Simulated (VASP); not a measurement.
VASP runs on Al2Os (space group I4/mmm) share one base input (PBEsol GGA, plane waves, VASP's PBE PAW potentials (set 64)) and change the settings named in each case.

### KPOINTS
```
Automatic mesh
0
Gamma
8 8 8
0 0 0
```

File POSCAR:
```
Al2Os
1
   -1.5776650000     1.5776650000     4.1512700000
    1.5776650000    -1.5776650000     4.1512700000
    1.5776650000     1.5776650000    -4.1512700000
Al Os
2 1
Direct
  0.3386700000   0.3386700000   0.0000000000
  0.6613300000   0.6613300000   0.0000000000
  0.0000000000   0.0000000000   0.0000000000
```

**INCAR**
```
ALGO=Normal
LASPH=.TRUE.   ! aspherical one-centre terms
NELM=100   ! most electronic steps
GGA=PS   ! PBEsol
SYSTEM=Al2Os
SIGMA=0.02   ! width (eV)
ENCUT=300
LCHARG=.FALSE.
LREAL=.FALSE.   ! projection in real space or not
PREC=Accurate
ISMEAR=-1   ! Fermi-Dirac
LMAXMIX=6   ! l cut-off of mixed one-centre charges
LWAVE=.FALSE.
EDIFF=1E-6
ISIF=2   ! forces and stress, cell fixed
```

POTCAR, in this order: Al Os (PBE.64 set). Program: vasp_std.

| change | E(σ→0) (eV/atom) | pressure (GPa) | largest force (eV/Å) | gap on the mesh (eV) |
|---|---|---|---|---|
| base run | -7.3499 | -0.39 | 0.027 | 0.43 |
| GGA removed, POTCAR Al Os (LDA.64 set) | -7.5715 | -4.82 | 0.045 | 0.37 |
| GGA_COMPAT = .FALSE., LNONCOLLINEAR = .TRUE., LSORBIT = .TRUE., MAGMOM = 0.0 0.0 0.0 0.0 0.0 0.0 0.0 0.0 0.0, program vasp_ncl | -7.4402 | -0.38 | 0.036 | 0.47 |
| KPOINTS 6×6×6 Γ-centred mesh | -7.3484 | -0.42 | 0.038 | 0.46 |
 Energies of different potentials or functionals have different zeros. At this cut-off the stress carries a Pulay error, which pulls relaxed volumes low.

The structure comes from a computed database's Al2Os entry; how it stands against other phases isn't given here. The cell was not relaxed at this level, and it may have been scaled.
